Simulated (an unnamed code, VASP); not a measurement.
# Hf2CO2 (Hf2CO2 MXene bilayer, AA) in two plane-wave programs, part 2 of 2

Aim: how closely do two programs agree when they are given the same cell, functional and k mesh? The cell is taken from a series of runs on this material, whose earlier steps may have relaxed, scaled, displaced or heated it; both programs get it as it stands.

VASP 6.6.1 and the unnamed code.

So far: Starting point; VASP: single point, PBE with D3(BJ).

## 3. The unnamed code: single point, PBE with D3(BJ)

Level of this step: the unnamed code beside VASP: Kohn-Sham DFT, plane waves, PBE with D3(BJ) (unnamed code).

The unnamed code runs on its default PAW (the set named soft_2) files.

The same cell, functional, mesh and smearing now go to the unnamed code, which takes its cutoff from its data sets.

input.yaml

```yaml
crystal:
  lattice:
    - [3.2969450564, 0.0, 0.0]
    - [-1.6484725282, 2.8552381737, 0.0]
    - [0.0, 0.0, 28.7893446621]
  atoms:
    - { symbol: O, position: [0.3333333333, 0.6666666667, 0.3126156606] }
    - { symbol: Hf, position: [0.6666666667, 0.3333333333, 0.3445926406] }
    - { symbol: C, position: [0.0, 0.0, 0.3921737895] }
    - { symbol: Hf, position: [0.3333333333, 0.6666666667, 0.4398537746] }
    - { symbol: O, position: [0.6666666667, 0.3333333333, 0.4701033113] }
    - { symbol: O, position: [0.3333333333, 0.6666666667, 0.5298966887] }
    - { symbol: Hf, position: [0.6666666667, 0.3333333333, 0.5601462254] }
    - { symbol: C, position: [0.0, 0.0, 0.6078262105] }
    - { symbol: Hf, position: [0.3333333333, 0.6666666667, 0.6554073594] }
    - { symbol: O, position: [0.6666666667, 0.3333333333, 0.6873843394] }
kpoints:
  mp_grid: { grid: [18, 18, 1] }
  band_path:
    path: [[0, 0, 0], [0.5, 0, 0], [0.33333333, 0.33333333, 0], [0, 0, 0]]
    npoints: 16
hamiltonian:
  xc: pbe
  dispersion: d3bj
scf:
  occupations: { method: fermi_dirac, width: 0.02585 }
  convergence: { dr2_threshold: 1.0e-10 }
efield:
  axis: 3
  dipole_correction: true
  ramp_position: 0.97
  ramp_width: 0.06
  amplitude: 0
output:
  dos: { projected: true, e_range: [-6, 5] }
  write_potential: true
  write_density: true
  volumetric_format: npy
  elf: true
```

Command:

```sh
$ dft run input.yaml --threads 4 --pin off --max-ram 8192MiB --backend cpu --events-out ev --progress --plain --runs-dir out
```

Numbers of over 12 decimals in the logs are rounded to 6 here.

Log:

```text
Engine: dft, x86_64-unknown-linux-gnu
Pseudopotentials: kind: paw
Pseudopotential: O, paw, valence charge 6, recommended cutoff 420 eV (normal), O.paw
Pseudopotential: Hf, paw, valence charge 26, recommended cutoff 420 eV (normal), Hf.paw
Pseudopotential: C, paw, valence charge 4, recommended cutoff 420 eV (normal), C.paw
Functional definition: PBE
  parameter kappa = 0.804
  parameter beta = 0.066725
  exchange = pbe_x(kappa = kappa, mu = beta*pi^2/3)
  correlation = pbe_c(beta = beta)
Crystal: 10 atoms, lattice volume = 271.010 Å³
Basis set: ecut = 420 eV, 5413 PW (Γ)
Bands: 82, of which v1, the nominal top of the filled ones, is band 68 counted from 1 (67 counted from 0)
Symmetry: 6 space group operations
k-points: 37 of 324 (time reversal used)
Non-local potential: O, projectors of the file, l = 0: 2, l = 1: 2, l = 2: 1
Non-local potential: Hf, projectors of the file, l = 0: 3, l = 1: 2, l = 2: 2, l = 3: 3
Non-local potential: C, projectors of the file, l = 0: 2, l = 1: 2, l = 2: 1
PAW form: soft (Blöchl's): semilocal exchange-correlation on the pseudo side does not see the compensation charge
PAW one-centre angular grid: O, 110 points (default); XC on 64 Gauss nodes
PAW one-centre angular grid: Hf, 590 points (default); XC on 64 Gauss nodes
PAW one-centre angular grid: C, 110 points (default); XC on 64 Gauss nodes
Initial density: superposition of atomic densities (neutral atoms: chi_scale 0, normalization atom), corrected by the library's trained network
Initial wavefunctions: pseudopotential atomic-orbital guess
Functional: x = pbe(κ = 0.804, μ = 0.219515), c = pbe(β = 0.066725)
SCF iter   1: F=—  HF=-65672.078226 eV  |F-HF|=—  |Δ(HF+E_count)|=         —  Δρ=4.49e-3  dr2=1.90e-1  ethr=1.77e-3  p=0.000 e·Å  D=4.04e-14 V/Å  ΔV_dip=-0.00 eV  dr2_dipole=1.03e-8  V_vac-E_F(+/−)=5.29/5.29 eV  ⟨swp⟩=6.9  Hψ=11429  notcnv=0  defer=71
efield: sawtooth ramp at fractional position 0.9700 (set: `efield.ramp_position`, or a place that a band, a saddle search or an elastic batch's reference lends), width 0.0600; the density the first Hamiltonian is built on has a dipole p = 0.000 e·Å; the dipole correction subtracts the counter field D = 4.04e-14 V/Å, which shifts the + side's vacuum level by -0.00 eV against the − side's; the planar-averaged density in the ramp window peaks in size at 7.2e-6 e/Å³
preconditioner: auto → Resta (q_TF=auto, 2.432 Å⁻¹)  ε∞=3.1  [insulator: Δε(μ)=0.853 eV  Ē_g=17.622 eV  σ=0.026 eV  W_gap=1.00  n_scr=76 (ndim 8)  ℏωp=25.5 eV  f_vac=0.552  D(μ)=0.00/eV (n_scr^D=0)  ε∞_Penn≈3.1  vacuum switching on, ρ_ref=2.3e-2 e/Å³]
SCF iter   2: F=—  HF=-65672.066385 eV  |F-HF|=—  |Δ(HF+E_count)|=   1.18e-2  Δρ=3.08e-3  dr2=5.82e-2  ethr=1.40e-4  p=-0.000 e·Å  D=-1.85e-5 V/Å  ΔV_dip=0.00 eV  dr2_dipole=4.11e-8  V_vac-E_F(+/−)=4.90/4.90 eV  ⟨swp⟩=3.2  Hψ=4582  notcnv=0  defer=273
SCF iter   3: F=—  HF=-65672.060787 eV  |F-HF|=—  |Δ(HF+E_count)|=   5.60e-3  Δρ=1.26e-3  dr2=5.56e-3  ethr=4.28e-5  p=0.000 e·Å  D=5.99e-6 V/Å  ΔV_dip=-0.00 eV  dr2_dipole=1.38e-9  V_vac-E_F(+/−)=5.01/5.01 eV  ⟨swp⟩=2.4  Hψ=3558  notcnv=0  defer=273
SCF iter   4: F=—  HF=-65672.060742 eV  |F-HF|=—  |Δ(HF+E_count)|=   4.55e-5  Δρ=5.59e-4  dr2=1.22e-3  ethr=4.08e-6  p=-0.000 e·Å  D=-1.28e-6 V/Å  ΔV_dip=0.00 eV  dr2_dipole=2.96e-10  V_vac-E_F(+/−)=4.95/4.95 eV  ⟨swp⟩=2.4  Hψ=4562  notcnv=0  defer=272
SCF iter   5: F=—  HF=-65672.060686 eV  |F-HF|=—  |Δ(HF+E_count)|=   5.59e-5  Δρ=1.73e-4  dr2=6.52e-5  ethr=8.95e-7  p=-0.000 e·Å  D=-2.51e-7 V/Å  ΔV_dip=0.00 eV  dr2_dipole=1.09e-11  V_vac-E_F(+/−)=4.94/4.94 eV  ⟨swp⟩=2.1  Hψ=4837  notcnv=0  defer=268
SCF iter   6: F=—  HF=-65672.060692 eV  |F-HF|=—  |Δ(HF+E_count)|=   5.96e-6  Δρ=8.18e-5  dr2=1.09e-5  ethr=4.79e-8  p=0.000 e·Å  D=3.30e-7 V/Å  ΔV_dip=-0.00 eV  dr2_dipole=2.83e-12  V_vac-E_F(+/−)=4.93/4.93 eV  ⟨swp⟩=2.9  Hψ=5500  notcnv=0  defer=268
SCF iter   7: F=—  HF=-65672.060328 eV  |F-HF|=—  |Δ(HF+E_count)|=   3.63e-4  Δρ=3.09e-5  dr2=2.68e-6  ethr=8.01e-9  p=-0.000 e·Å  D=-3.59e-7 V/Å  ΔV_dip=0.00 eV  dr2_dipole=9.68e-12  V_vac-E_F(+/−)=4.93/4.93 eV  ⟨swp⟩=2.1  Hψ=5378  notcnv=0  defer=268
SCF iter   8: F=—  HF=-65672.060328 eV  |F-HF|=—  |Δ(HF+E_count)|=   4.00e-7  Δρ=9.18e-6  dr2=1.84e-7  ethr=1.97e-9  p=0.000 e·Å  D=9.04e-8 V/Å  ΔV_dip=-0.00 eV  dr2_dipole=4.75e-13  V_vac-E_F(+/−)=4.93/4.93 eV  ⟨swp⟩=2.6  Hψ=5311  notcnv=0  defer=268
SCF iter   9: F=—  HF=-65672.060328 eV  |F-HF|=—  |Δ(HF+E_count)|=   6.68e-9  Δρ=2.99e-6  dr2=2.16e-8  ethr=1.36e-10  p=-0.000 e·Å  D=-1.87e-8 V/Å  ΔV_dip=0.00 eV  dr2_dipole=5.11e-13  V_vac-E_F(+/−)=4.93/4.93 eV  ⟨swp⟩=3.1  Hψ=6323  notcnv=0  defer=268
SCF iter  10: F=—  HF=-65672.060328 eV  |F-HF|=—  |Δ(HF+E_count)|=   1.03e-8  Δρ=1.33e-6  dr2=3.93e-9  ethr=1.59e-11  p=0.000 e·Å  D=1.49e-7 V/Å  ΔV_dip=-0.00 eV  dr2_dipole=1.97e-12  V_vac-E_F(+/−)=4.93/4.93 eV  ⟨swp⟩=2.2  Hψ=5258  notcnv=0  defer=268
SCF iter  11: F=—  HF=-65672.060328 eV  |F-HF|=—  |Δ(HF+E_count)|=   2.46e-9  Δρ=7.87e-7  dr2=1.50e-9  ethr=2.89e-12  p=-0.000 e·Å  D=-2.53e-7 V/Å  ΔV_dip=0.00 eV  dr2_dipole=7.06e-12  V_vac-E_F(+/−)=4.93/4.93 eV  ⟨swp⟩=2.5  Hψ=5377  notcnv=0  defer=268
SCF iter  12: F=—  HF=-65672.060328 eV  |F-HF|=—  |Δ(HF+E_count)|=  1.31e-10  Δρ=2.01e-7  dr2=2.66e-10  ethr=1.10e-12  p=0.000 e·Å  D=3.39e-7 V/Å  ΔV_dip=-0.00 eV  dr2_dipole=1.13e-11  V_vac-E_F(+/−)=4.93/4.93 eV  ⟨swp⟩=2.8  Hψ=4979  notcnv=0  defer=268
SCF iter  13: F=-65672.060328 eV  HF=-65672.060328 eV  |F-HF|=4.22e-10  |Δ(HF+E_count)|=    0.00e0  Δρ=6.26e-8  dr2=2.87e-11  ethr=1.00e-12  p=-0.000 e·Å  D=-2.22e-7 V/Å  ΔV_dip=0.00 eV  dr2_dipole=4.52e-12  V_vac-E_F(+/−)=4.93/4.93 eV  ⟨swp⟩=13.2  Hψ=11442  notcnv=0
SCF 1 converged in 13 iterations: F = -65672.060328 eV  dr2 = 2.87e-11
  greatest PAW one-centre occupation: 0.999 electrons in one spin orbital (limit 2), on the Hf atom at site 3 (counted from 0), in its partial waves of l = 0
NSCF: frozen V_eff on 49 k-points
efield: sawtooth ramp at fractional position 0.9700 (kept from the solve that this one continues, or follows in the run), width 0.0600; the density the first Hamiltonian is built on has a dipole p = -0.000 e·Å; the dipole correction subtracts the counter field D = -2.22e-7 V/Å, which shifts the + side's vacuum level by +0.00 eV against the − side's; the planar-averaged density in the ramp window peaks in size at 4.8e-6 e/Å³
WARN: The output density's exchange-correlation potential varies sharply where the density is thin. Do not read a vacuum level from v_tot or v_xc, or from such a field of the output density. On a cell that repeats whose density bears no net charge and no dipole along the vacuum's axis use v_es (v_loc + v_h of the components); under efield.dipole_correction with no amplitude use v_es + v_field, which holds any externa [...]
SCF converged after 13 iterations
Free energy (F): -65672.060328 eV
Harris-Foulkes:  -65672.060328 eV  (|F-HF|=4.22e-10)
Internal energy: -65672.060328 eV  (E = F + TS)
E sigma→0 (E₀):  -65672.060328 eV
Fermi energy:    5.275342 eV
Dipole field:    D = 0.000002 V/Å  (p = 0.000003 e·Å, saw-weighted, corrected)
Work function:   Φ+ = 4.9297 eV   Φ− = 4.9298 eV
Levels:          The Fermi level and band energies are counted from a zero that moves with the ramp; work functions are not
--- Per-component energies (eV) ---
  E_band       = -1539.320396
  E_kinetic    = 2565.886234
  E_local      = -309709.016872  (includes V_loc(G=0)·N_el)
  E_nonlocal   = -4728.160193
  E_hartree    = 153177.073019
  E_xc         = -1592.824377
  E_vxc        = -1562.568992  (∫ρ·V_xc dr)
  E_paw        = -28539.687725  (= ΣΔE_a)
  E_vpaw       = 5540.382215  (= ΣTr[D̂ρ^β])
  E_aug_tail   = 0.009832  (compensation charges beyond the density's cutoff)
  E_efield     = 0.000000  (sawtooth field / dipole correction)
  E_vefield    = 0.000000  (∫n·V_field dr)
  E_ewald      = 123156.957916
  E_disp       = -2.298163  (pairwise vdW)
  E_smearing   = -0.000000  (= −TS)
  E_closure    = 0.000000  (closes the sum)
  Σ components = -65672.060328   (vs F -65672.060328, Δ=0.00e0)
--- Band table (eV; the first three rows and the last of 37) ---
  k-point 0: bands = [... 64 lower, 4.8503, 4.8503, 4.8951, 4.8951, 7.0045, 7.0045, 7.1560, 7.1560, ... 10 higher]
  k-point 1: bands = [... 64 lower, 4.5909, 4.6486, 4.6989, 4.7986, 7.0477, 7.1081, 7.1445, 7.3280, ... 10 higher]
  k-point 2: bands = [... 64 lower, 4.0173, 4.2187, 4.4020, 4.5349, 6.8855, 6.9719, 7.4876, 7.6368, ... 10 higher]
  k-point 36: bands = [... 64 lower, 2.4581, 2.4807, 2.5158, 2.5158, 7.2835, 7.4125, 8.3570, 8.3570, ... 10 higher]
```

Elapsed: 89 s, on 4 threads of Intel Xeon at 2.50GHz (Skylake/Cascade Lake), shared host; peak memory 1.4 GiB.

The column dr2 measures how far the density is from self-consistency, as an energy; F and HF (Harris–Foulkes) agree once it is small.

## 4. Side by side

Known differences besides the potentials themselves: the data sets hold 136 valence electrons in the unnamed code (on its default PAW (the set named soft_2) files) and 72 in VASP; the cutoff is 420 eV in the unnamed code and 520 eV in VASP. Total energies have different zeros and are not compared.

Compared:

| quantity | unnamed code | VASP | difference |
| --- | --- | --- | --- |
| gap on the k mesh (eV) | 0.774 | 0.802 | -0.027 |

A gap on the mesh is an upper bound, since the band edges may lie between its points; neither run holds spin-orbit coupling, which can move the band edges of a compound of Hf. Where the cell holds vacuum, a pressure given here is an average over it and none of the material.

## 5. What came out

* difference in gap on the k mesh (single point, PBE with D3(BJ)): -0.027 eV

**Reading.** The difference in gap on the k mesh is -0.027 eV (single point, PBE with D3(BJ)), within the 0.08 eV picked in this series as the mark of a large difference. The data sets hold unlike numbers of valence electrons (136 in the unnamed code and 72 in VASP), so part of the differences may come from the potentials. How closely two codes agree says nothing of how well the functional describes the real material.

[Lines on the potential files, build, host, timing and source positions are cut from VASP's logs without a mark.]

[Logs are printed without paths, hosts, clocks, repeated set-up lines and the standing remarks that a program may print on its own settings, such as how far it seeks lower states.]

[Hosts, paths, dates, database ids (printed as entryN), source tags and the programs' standing remarks are cut or masked in the printed files.]

[VASP runs that did not converge can be left out without a line of their own.]
